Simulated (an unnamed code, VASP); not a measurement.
# Cross-check of TaO2 between VASP and the unnamed code, part 2 of 2

Wanted: the spread between two codes on one cell, functional and k mesh. The cell is taken from a series of runs on this material, whose earlier steps may have relaxed, scaled, displaced or heated it; both programs get it as it stands.

VASP 6.6.1 and the unnamed code.

So far: The starting structure; the unnamed code: zone-centre phonons, PBE.

## 3. VASP: zone-centre phonons, PBE

Level of this step: PBE; plane waves and PAW (Ta_pv, O) (VASP).

The same cell, functional, mesh and smearing now go to VASP, with its own data sets.

Lines of VASP's logs that name or quote its potential files are left out.

Contents of INCAR:

```
SYSTEM = TaO2
PREC = Accurate
ENCUT = 600
EDIFF = 1E-08
NELM = 120
ISMEAR = 1
SIGMA = 0.15
LREAL = .FALSE.
ALGO = Normal
GGA = PE
NBANDS = 17
LASPH = .TRUE.
LORBIT = 11
LWAVE = .FALSE.
LCHARG = .FALSE.
ISIF = 2
IBRION = 8
GGA_COMPAT = .FALSE.
NELMDL = -8
KPAR = 2
```

Contents of POSCAR:

```
TaO2
1.0
    2.9931233058      0.0000000000      0.0000000000
   -1.4965616529      2.5598258145      0.0000000000
    0.0000000000      0.0000000000     28.7000000000
Ta O
1 2
Direct
    0.3285525811      0.6571051623      0.3484320557
    0.6761311729      0.3522623460      0.3897228629
    0.6761311729      0.3522623460      0.3071412485
```

Contents of KPOINTS:

```
Automatic mesh
0
Gamma
16 16 1
0 0 0
```

Potentials, in the order of the species: Ta_pv and O (PBE family, release 64).

On the command line:

```
$ mpirun -np 2 vasp_std
```

Numbers of over 12 decimals in the logs are rounded to 6 here.

The program printed:

```text
[banner, memory and clock lines left out]
running    2 mpi-ranks, on    1 nodes
 distrk:  each k-point on    1 cores,    2 groups
 distr:  one band on    1 cores,    1 groups

 POSCAR found type information on POSCAR TaO
 POSCAR found :  2 types and       3 ions
 LDA part: xc-table for (Slater+PW92), standard interpolation
 POSCAR, INCAR and KPOINTS ok, starting setup
 FFT: planning ... GRIDC
 FFT: planning ... GRID_SOFT
 FFT: planning ... GRID
 WAVECAR not read
 entering main loop
       N       E                     dE             d eps       ncg     rms          rms(c)
DAV:   1     0.183035859043E+03    0.18304E+03   -0.11423E+04  3066   0.112E+03
DAV:   2    -0.106021553138E+02   -0.19364E+03   -0.18703E+03  3394   0.251E+02
DAV:   3    -0.331011905276E+02   -0.22499E+02   -0.22348E+02  3277   0.919E+01
DAV:   4    -0.334584628460E+02   -0.35727E+00   -0.35542E+00  3570   0.126E+01
DAV:   5    -0.334616725949E+02   -0.32097E-02   -0.32065E-02  3286   0.119E+00
DAV:   6    -0.334617352393E+02   -0.62644E-04   -0.62480E-04  3600   0.159E-01
DAV:   7    -0.334617371259E+02   -0.18866E-05   -0.18836E-05  3474   0.255E-02
DAV:   8    -0.334617371927E+02   -0.66791E-07   -0.67115E-07  3562   0.462E-03    0.272E+01
DAV:   9    -0.290036884950E+02    0.44580E+01   -0.26146E+01  2725   0.405E+01    0.112E+01
DAV:  10    -0.287569228971E+02    0.24677E+00   -0.32383E+00  2725   0.136E+01    0.776E+00
DAV:  11    -0.286568004019E+02    0.10012E+00   -0.54107E-01  2939   0.666E+00    0.144E+00
DAV:  12    -0.286505040668E+02    0.62963E-02   -0.29456E-02  2849   0.167E+00    0.235E-01
DAV:  13    -0.286503938262E+02    0.11024E-03   -0.18271E-03  3505   0.382E-01    0.812E-02
DAV:  14    -0.286503804518E+02    0.13374E-04   -0.16400E-04  3163   0.103E-01    0.271E-02
[...]
DAV:  21    -0.286506059417E+02   -0.67409E-05   -0.19899E-07  3287   0.144E-03    0.316E-04
DAV:  22    -0.286506101576E+02   -0.42159E-05   -0.14417E-07  3236   0.120E-03    0.128E-04
DAV:  23    -0.286506111948E+02   -0.10372E-05   -0.98757E-09  2962   0.388E-04    0.736E-05
DAV:  24    -0.286506123492E+02   -0.11544E-05   -0.28205E-08  2755   0.448E-04    0.474E-05
DAV:  25    -0.286506124852E+02   -0.13602E-06   -0.46359E-10  2567   0.148E-04    0.536E-05
DAV:  26    -0.286506125533E+02   -0.68020E-07   -0.20900E-10  2332   0.956E-05    0.175E-05
DAV:  27    -0.286506125738E+02   -0.20562E-07    0.24444E-11  1798   0.531E-05    0.538E-06
DAV:  28    -0.286506125803E+02   -0.64565E-08    0.11019E-10  1754   0.291E-05
   1 F= -.28650613E+02 E0= -.28650740E+02  d E =0.380929E-03
 Linear response reoptimize wavefunctions to high precision
DAV:   1    -0.286506125848E+02   -0.45525E-08    0.12265E-10  2115   0.232E-05
DAV:   2    -0.286506125848E+02   -0.14552E-10    0.12838E-10  1480   0.389E-06
 Linear response DOF=           6
 Linear response progress:
  Degree of freedom:   1/  6
       N       E                     dE             d eps       ncg     rms          rms(c)
RMM:   1    -0.143488199507E+00   -0.14349E+00    0.10094E+01  4765   0.233E+01
RMM:   2    -0.169147903040E+00   -0.25660E-01   -0.28991E-02  6508   0.142E+00    0.275E-01
RMM:   3    -0.168143403376E+00    0.10045E-02   -0.34179E-03  7722   0.375E-01    0.160E-01
RMM:   4    -0.167164953815E+00    0.97845E-03   -0.46070E-04  7960   0.152E-01    0.247E-02
RMM:   5    -0.167131852478E+00    0.33101E-04   -0.31937E-05  8723   0.370E-02    0.105E-02
RMM:   6    -0.167128135351E+00    0.37171E-05   -0.91865E-06  8271   0.137E-02    0.335E-03
RMM:   7    -0.167116864824E+00    0.11271E-04   -0.44025E-06  8546   0.482E-03    0.128E-03
RMM:   8    -0.167116672546E+00    0.19228E-06   -0.44287E-06  9061   0.206E-03    0.220E-04
RMM:   9    -0.167118208770E+00   -0.15362E-05   -0.26748E-06  8954   0.592E-04    0.741E-05
RMM:  10    -0.167118698815E+00   -0.49004E-06   -0.14881E-06  9334   0.246E-04    0.286E-05
RMM:  11    -0.167118772645E+00   -0.73830E-07   -0.70587E-07  9424   0.114E-04    0.208E-05
RMM:  12    -0.167118801675E+00   -0.29030E-07   -0.37477E-07  9071   0.658E-05    0.336E-06
RMM:  13    -0.167118802473E+00   -0.79762E-09   -0.19633E-07  8992   0.383E-05    0.485E-06
RMM:  14    -0.167118808004E+00   -0.55308E-08   -0.11283E-07  7533   0.247E-05    0.406E-06
RMM:  15    -0.167118814341E+00   -0.63375E-08   -0.63307E-08  7467   0.174E-05    0.166E-06
 first order change of Fermi-energy   0.13174E-03
 force on displaced ion       1 direction 1 :   5.120   0.005   0.000
 Linear response progress:
  Degree of freedom:   2/  6
       N       E                     dE             d eps       ncg     rms          rms(c)
RMM:   1    -0.133837279072E+00   -0.13384E+00    0.11132E+01  2674   0.237E+01
RMM:   2    -0.159956674355E+00   -0.26119E-01   -0.28796E-02  3698   0.140E+00    0.267E-01
RMM:   3    -0.158675406684E+00    0.12813E-02   -0.31973E-03  4289   0.366E-01    0.151E-01
RMM:   4    -0.157496770679E+00    0.11786E-02   -0.55946E-04  4536   0.161E-01    0.443E-02
RMM:   5    -0.157364749747E+00    0.13202E-03   -0.63761E-05  4621   0.575E-02    0.184E-02
RMM:   6    -0.157320987039E+00    0.43763E-04   -0.11281E-05  4395   0.235E-02    0.215E-03
RMM:   7    -0.157315820029E+00    0.51670E-05   -0.19754E-06  4845   0.724E-03    0.133E-03
RMM:   8    -0.157313937153E+00    0.18829E-05   -0.37843E-07  4819   0.301E-03    0.412E-04
[...]
RMM:  10    -0.285012743909E+00   -0.56505E-05   -0.41887E-07  4584   0.348E-03    0.408E-04
RMM:  11    -0.285012171419E+00    0.57249E-06   -0.50694E-06  4578   0.198E-03    0.242E-04
RMM:  12    -0.285010905851E+00    0.12656E-05    0.32152E-07  4682   0.123E-03    0.162E-04
RMM:  13    -0.285011410348E+00   -0.50450E-06    0.83493E-07  4721   0.949E-04    0.808E-05
RMM:  14    -0.285012215143E+00   -0.80480E-06    0.85598E-08  4628   0.573E-04    0.540E-05
RMM:  15    -0.285012107726E+00    0.10742E-06   -0.87337E-07  4538   0.273E-04    0.237E-05
RMM:  16    -0.285012100263E+00    0.74626E-08   -0.51796E-07  4671   0.196E-04    0.133E-05
RMM:  17    -0.285012198893E+00   -0.98629E-07   -0.36912E-07  4582   0.995E-05    0.532E-06
RMM:  18    -0.285012216052E+00   -0.17159E-07   -0.18068E-07  4648   0.940E-05    0.147E-06
RMM:  19    -0.285012229228E+00   -0.13176E-07   -0.15134E-07  4523   0.380E-05    0.124E-06
RMM:  20    -0.285012244770E+00   -0.15542E-07   -0.13968E-07  4374   0.193E-05    0.524E-07
RMM:  21    -0.285012250164E+00   -0.53943E-08   -0.83504E-08  4143   0.133E-05    0.456E-07
 first order change of Fermi-energy   0.19495E-03
 force on displaced ion       1 direction 3 :   0.000  -0.004 -36.575
 Linear response progress:
  Degree of freedom:   4/  6
       N       E                     dE             d eps       ncg     rms          rms(c)
RMM:   1    -0.362087045286E+00   -0.36209E+00    0.28472E-01 10120   0.403E+00
RMM:   2    -0.354062205234E+00    0.80248E-02   -0.11164E-02  7174   0.789E-01    0.247E-01
RMM:   3    -0.355516235967E+00   -0.14540E-02   -0.12644E-03  7080   0.224E-01    0.139E-01
RMM:   4    -0.357659871555E+00   -0.21436E-02   -0.52670E-04  6759   0.162E-01    0.251E-02
RMM:   5    -0.357644162244E+00    0.15709E-04   -0.44635E-05  7901   0.362E-02    0.548E-03
RMM:   6    -0.357578232594E+00    0.65930E-04   -0.50689E-06  8179   0.115E-02    0.356E-03
RMM:   7    -0.357575911374E+00    0.23212E-05   -0.41569E-07  8451   0.331E-03    0.257E-03
RMM:   8    -0.357581869328E+00   -0.59580E-05   -0.14617E-07  7973   0.229E-03    0.468E-04
RMM:   9    -0.357584188860E+00   -0.23195E-05   -0.89627E-09  8115   0.802E-04    0.315E-04
RMM:  10    -0.357584971721E+00   -0.78286E-06    0.37015E-09  8394   0.340E-04    0.932E-05
RMM:  11    -0.357584834500E+00    0.13722E-06    0.85158E-09  8298   0.112E-04    0.165E-05
RMM:  12    -0.357584945124E+00   -0.11062E-06   -0.11862E-09  8785   0.393E-05    0.892E-06
RMM:  13    -0.357584967862E+00   -0.22739E-07    0.11958E-08  8925   0.182E-05    0.428E-06
RMM:  14    -0.357584946094E+00    0.21768E-07    0.81382E-10  8435   0.118E-05    0.395E-06
RMM:  15    -0.357584947743E+00   -0.16492E-08    0.40896E-09  7174   0.990E-06    0.476E-07
 first order change of Fermi-energy   0.34759E-03
 force on displaced ion       2 direction 1 :  -3.138   0.023  -0.009
 Linear response progress:
  Degree of freedom:   5/  6
       N       E                     dE             d eps       ncg     rms          rms(c)
RMM:   1    -0.358402990141E+00   -0.35840E+00    0.29624E-01  5576   0.397E+00
RMM:   2    -0.352767450560E+00    0.56355E-02   -0.10925E-02  4057   0.750E-01    0.222E-01
RMM:   3    -0.354088330505E+00   -0.13209E-02   -0.14154E-03  4058   0.208E-01    0.123E-01
RMM:   4    -0.355694866676E+00   -0.16065E-02   -0.51444E-04  4055   0.146E-01    0.468E-02
RMM:   5    -0.355943700193E+00   -0.24883E-03   -0.82154E-05  4591   0.497E-02    0.165E-02
RMM:   6    -0.355878612155E+00    0.65088E-04   -0.84698E-06  4376   0.183E-02    0.220E-03
RMM:   7    -0.355860742409E+00    0.17870E-04   -0.15688E-06  4676   0.500E-03    0.133E-03
RMM:   8    -0.355859021708E+00    0.17207E-05   -0.11279E-07  4743   0.148E-03    0.879E-04
RMM:   9    -0.355865651817E+00   -0.66301E-05   -0.48578E-08  4551   0.123E-03    0.181E-04
RMM:  10    -0.355865387072E+00    0.26475E-06   -0.11177E-08  4724   0.323E-04    0.976E-05
RMM:  11    -0.355865528744E+00   -0.14167E-06   -0.14948E-08  4517   0.318E-04    0.580E-05
RMM:  12    -0.355865486328E+00    0.42416E-07   -0.68858E-09  4642   0.202E-04    0.433E-05
RMM:  13    -0.355865409051E+00    0.77277E-07    0.20538E-09  4865   0.192E-04    0.149E-05
RMM:  14    -0.355865409600E+00   -0.54929E-09    0.21514E-09  4702   0.905E-05    0.683E-06
 first order change of Fermi-energy   0.19889E+00
 force on displaced ion       2 direction 2 :   0.000  -6.432   0.517
 Linear response progress:
  Degree of freedom:   6/  6
       N       E                     dE             d eps       ncg     rms          rms(c)
RMM:   1    -0.411949086443E+00   -0.41195E+00    0.28849E-01  5461   0.394E+00
RMM:   2    -0.403343052560E+00    0.86060E-02   -0.11140E-02  4162   0.695E-01    0.418E-01
RMM:   3    -0.403877909188E+00   -0.53486E-03   -0.18785E-03  4195   0.251E-01    0.234E-01
RMM:   4    -0.405035320139E+00   -0.11574E-02   -0.13020E-03  4262   0.208E-01    0.782E-02
RMM:   5    -0.405098730395E+00   -0.63410E-04   -0.15550E-04  4566   0.758E-02    0.191E-02
RMM:   6    -0.404853695890E+00    0.24503E-03   -0.20226E-05  4202   0.299E-02    0.887E-03
RMM:   7    -0.404769514763E+00    0.84181E-04   -0.15325E-06  4454   0.150E-02    0.261E-03
RMM:   8    -0.404748774915E+00    0.20740E-04   -0.13387E-06  4405   0.501E-03    0.131E-03
RMM:   9    -0.404716968951E+00    0.31806E-04   -0.16164E-06  4602   0.408E-03    0.708E-04
RMM:  10    -0.404694732124E+00    0.22237E-04   -0.15988E-06  4467   0.364E-03    0.338E-04
RMM:  11    -0.404686346993E+00    0.83851E-05   -0.41556E-07  4591   0.161E-03    0.216E-04
RMM:  12    -0.404680673413E+00    0.56736E-05   -0.20067E-07  4596   0.113E-03    0.120E-04
RMM:  13    -0.404679848249E+00    0.82516E-06   -0.40178E-08  4636   0.585E-04    0.626E-05
RMM:  14    -0.404678362855E+00    0.14854E-05   -0.91159E-09  4781   0.385E-04    0.413E-05
RMM:  15    -0.404677611136E+00    0.75172E-06   -0.28128E-08  4540   0.176E-04    0.226E-05
RMM:  16    -0.404677210358E+00    0.40078E-06   -0.17495E-08  4688   0.146E-04    0.106E-05
RMM:  17    -0.404677173878E+00    0.36479E-07    0.18075E-08  4607   0.912E-05    0.608E-06
RMM:  18    -0.404677104178E+00    0.69700E-07    0.13294E-08  4572   0.492E-05    0.230E-06
RMM:  19    -0.404677073727E+00    0.30451E-07    0.60415E-09  4614   0.419E-05    0.182E-06
RMM:  20    -0.404677067895E+00    0.58318E-08    0.99454E-09  4383   0.254E-05    0.722E-07
 first order change of Fermi-energy  -0.21289E+01
 force on displaced ion       2 direction 3 :   0.000   0.532 -22.848
 Linear response finished
```

Hardware: 2 MPI ranks of Intel Xeon 6975P-C (Granite Rapids), shared host.

From OUTCAR (step 3):

```text
ion  position               nearest neighbor table
   1  0.329  0.657  0.348-   2 2.06   3 2.06   2 2.06   3 2.06   2 2.14   3 2.14
   2  0.676  0.352  0.390-   1 2.06   1 2.06   1 2.14
   3  0.676  0.352  0.307-   1 2.06   1 2.06   1 2.14

  LATTYP: Found a base centered orthorhombic cell.
 ALAT       =     2.9931233058
 B/A-ratio  =     1.7104713391
 C/A-ratio  =     9.5886460623

 Subroutine GETGRP returns: Found  4 space group operations
 (whereof  2 operations were pure point group operations)

The static configuration has the point symmetry C_1h.
 The point group associated with its full space group is C_2v.

 Found     73 irreducible k-points:

   k-points           NKPTS =     73   k-points in BZ     NKDIM =     73   number of bands    NBANDS=     17

   dimension x,y,z NGX =    24 NGY =   24 NGZ =  240
   dimension x,y,z NGXF=    48 NGYF=   48 NGZF=  480

   ENCUT  =  600.0 eV  44.10 Ry    6.64 a.u.   5.98  5.92 57.32*2*pi/ulx,y,z

   NELECT =      23.0000    total number of electrons

 k-points in reciprocal lattice and weights: Automatic mesh
   0.00000000  0.00000000  0.00000000       0.004
   0.06250000 -0.00000000  0.00000000       0.016
   0.12500000 -0.00000000  0.00000000       0.016
   0.18750000 -0.00000000  0.00000000       0.016
   0.25000000 -0.00000000  0.00000000       0.016
   0.31250000 -0.00000000  0.00000000       0.016
   0.37500000 -0.00000000  0.00000000       0.016
   0.43750000 -0.00000000  0.00000000       0.016
   0.50000000 -0.00000000  0.00000000       0.008
[...]
0.12500000  0.43750000  0.00000000       0.008
   0.00000000  0.50000000  0.00000000       0.004

 average (electrostatic) potential at core
       1 -48.5225       2 -80.7504       3 -80.7504

  Total        0.2149771      0.1576624      0.1144894      0.0000000      0.0000000      0.0000000
  in kB        1.5663391      1.1487403      0.8341783      0.0000000      0.0000000      0.0000000
  external PRESSURE =       1.1830859 kB  Pullay stress =       0.0000000 kB

  energy-cutoff  :      600.00
  volume of cell :      219.90
      direct lattice vectors                 reciprocal lattice vectors
     2.993123306  0.000000000  0.000000000     0.334099166  0.195325790  0.000000000
    -1.496561653  2.559825814  0.000000000     0.000000000  0.390651580  0.000000000
     0.000000000  0.000000000 28.700000000     0.000000000  0.000000000  0.034843206

 POSITION                                       TOTAL-FORCE (eV/Angst)
 -----------------------------------------------------------------------------------
     -0.00000      1.68207     10.00000        -0.000000      0.022181      0.000000
      1.49656      0.90173     11.18505         0.000000     -0.011091      0.084610
      1.49656      0.90173      8.81495         0.000000     -0.011091     -0.084610
 -----------------------------------------------------------------------------------
    total drift:                                0.000000     -0.000383      0.000050

 Eigenvectors and eigenvalues of the dynamical matrix
 ----------------------------------------------------

   1 f  =   20.526391 THz   128.971119 2PiTHz  684.686708 cm-1    84.890294 meV
             X         Y         Z           dx          dy          dz
     -0.000000  1.682075 10.000000     0.000000   -0.037864   -0.000000
      1.496562  0.901730 11.185046    -0.000000    0.063459   -0.703744
      1.496562  0.901730  8.814954     0.000000    0.063459    0.703744

   2 f  =   18.148723 THz   114.031787 2PiTHz  605.376221 cm-1    75.057052 meV
             X         Y         Z           dx          dy          dz
     -0.000000  1.682075 10.000000     0.000000   -0.000000    0.387172
      1.496562  0.901730 11.185046    -0.000000   -0.032194   -0.651162
      1.496562  0.901730  8.814954     0.000000    0.032194   -0.651162

   3 f  =   11.677245 THz    73.370297 2PiTHz  389.510982 cm-1    48.293185 meV
             X         Y         Z           dx          dy          dz
     -0.000000  1.682075 10.000000    -0.000000    0.000000    0.000000
      1.496562  0.901730 11.185046    -0.707107   -0.000000   -0.000000
      1.496562  0.901730  8.814954     0.707107   -0.000000    0.000000

   4 f  =   11.283423 THz    70.895837 2PiTHz  376.374476 cm-1    46.664467 meV
             X         Y         Z           dx          dy          dz
     -0.000000  1.682075 10.000000     0.000000    0.385339    0.000000
      1.496562  0.901730 11.185046     0.000000   -0.648855   -0.068875
      1.496562  0.901730  8.814954    -0.000000   -0.648855    0.068875

   5 f  =    9.240849 THz    58.061968 2PiTHz  308.241551 cm-1    38.217064 meV
             X         Y         Z           dx          dy          dz
     -0.000000  1.682075 10.000000    -0.000000   -0.000000   -0.017795
      1.496562  0.901730 11.185046    -0.000000   -0.706374    0.029633
      1.496562  0.901730  8.814954     0.000000    0.706374    0.029633

   6 f  =    0.042123 THz     0.264669 2PiTHz    1.405084 cm-1     0.174208 meV
             X         Y         Z           dx          dy          dz
     -0.000000  1.682075 10.000000     0.924162    0.000000    0.000000
      1.496562  0.901730 11.185046     0.270116    0.000000    0.000000
      1.496562  0.901730  8.814954     0.270116    0.000000    0.000000

   7 f/i=    0.002073 THz     0.013022 2PiTHz    0.069132 cm-1     0.008571 meV
             X         Y         Z           dx          dy          dz
     -0.000000  1.682075 10.000000    -0.000000    0.000000    0.921836
      1.496562  0.901730 11.185046    -0.000000   -0.000114    0.274061
      1.496562  0.901730  8.814954    -0.000000    0.000114    0.274061

   8 f/i=    0.006169 THz     0.038763 2PiTHz    0.205784 cm-1     0.025514 meV
             X         Y         Z           dx          dy          dz
     -0.000000  1.682075 10.000000     0.000000   -0.921998    0.000000
      1.496562  0.901730 11.185046     0.000000   -0.273788    0.000115
      1.496562  0.901730  8.814954     0.000000   -0.273788   -0.000115

   9 f/i=    6.885044 THz    43.260004 2PiTHz  229.660332 cm-1    28.474239 meV
             X         Y         Z           dx          dy          dz
     -0.000000  1.682075 10.000000     0.382002   -0.000000    0.000000
      1.496562  0.901730 11.185046    -0.653481    0.000000    0.000000
      1.496562  0.901730  8.814954    -0.653481   -0.000000    0.000000

 ELASTIC MODULI CONTR FROM IONIC RELAXATION (kBar)
 Direction    XX          YY          ZZ          XY          YZ          ZX
 --------------------------------------------------------------------------------
 XX         -66.5908    -51.6330   -184.4981     -0.0000     -0.0000      0.0000
 YY         -51.6330    -47.8832   -161.8336     -0.0000     -0.0000      0.0000
 ZZ        -184.4981   -161.8336   -556.1039     -0.0000     -0.0000      0.0000
 XY          -0.0000     -0.0000     -0.0000      0.0000      0.0000      0.0000
 YZ          -0.0000     -0.0000     -0.0000      0.0000    -97.7231     -0.0000
 ZX           0.0000      0.0000      0.0000     -0.0000     -0.0000   -199.0909
 --------------------------------------------------------------------------------
```

## 4. Side by side

Known differences besides the potentials themselves: the unnamed code cuts the interaction across the vacuum, VASP repeats the sheet without a dipole correction; the data sets hold 25 valence electrons in the unnamed code (on its default PAW (the set named soft_2) files) and 23 in VASP; the cutoff is 420 eV in the unnamed code and 600 eV in VASP. Total energies have different zeros and are not compared.

The two programs side by side:

```
                                              quantity  unnamed   VASP  difference
optical mode 1 (imaginary, printed as negative) (cm⁻¹)  -241.4  -229.7       -11.8
                                 optical mode 2 (cm⁻¹)   304.6   308.2     -1.20 %
                                 optical mode 3 (cm⁻¹)   373.6   376.4     -0.75 %
                                 optical mode 4 (cm⁻¹)   383.7   389.5     -1.49 %
                                 optical mode 5 (cm⁻¹)   606.5   605.4     +0.18 %
                                 optical mode 6 (cm⁻¹)   682.5   684.7     -0.31 %
```

Modes are paired by rising frequency, not by their patterns, so a pair may set unlike modes beside each other; they are those without the splitting of longitudinal modes. Where the cell holds vacuum, a pressure given here is an average over it and none of the material.

## 5. What came out

```yaml
r_m_s_difference_of_the_optical_zone_centre_modes_each_program_s_sorted_by_frequency_zone_centre_phonons_pbe: 5.8 cm⁻¹
difference_in_optical_mode_4_zone_centre_phonons_pbe: -1.5 %
```

The r.m.s. difference of the optical zone-centre modes, each program's sorted by frequency is 5.8 cm⁻¹ (zone-centre phonons, PBE). The data sets hold unlike numbers of valence electrons (25 in the unnamed code and 23 in VASP), so part of the differences may come from the potentials. Among the rows given in per cent, the largest difference of the zone-centre phonons, PBE pair is in optical mode 4, -1.5 %. Such differences can come from data sets, numerical settings and the points named under the comparisons, not from the functional's error against experiment.

[Lines on the potential files, build, host, timing and source positions are cut from VASP's logs without a mark.]

[Logs are printed without paths, hosts, clocks, repeated set-up lines and the standing remarks that a program may print on its own settings, such as how far it seeks lower states.]

[Hosts, paths, dates, database ids (printed as entryN), source tags and the programs' standing remarks are cut or masked in the printed files.]

[VASP runs that did not converge can be left out without a line of their own.]
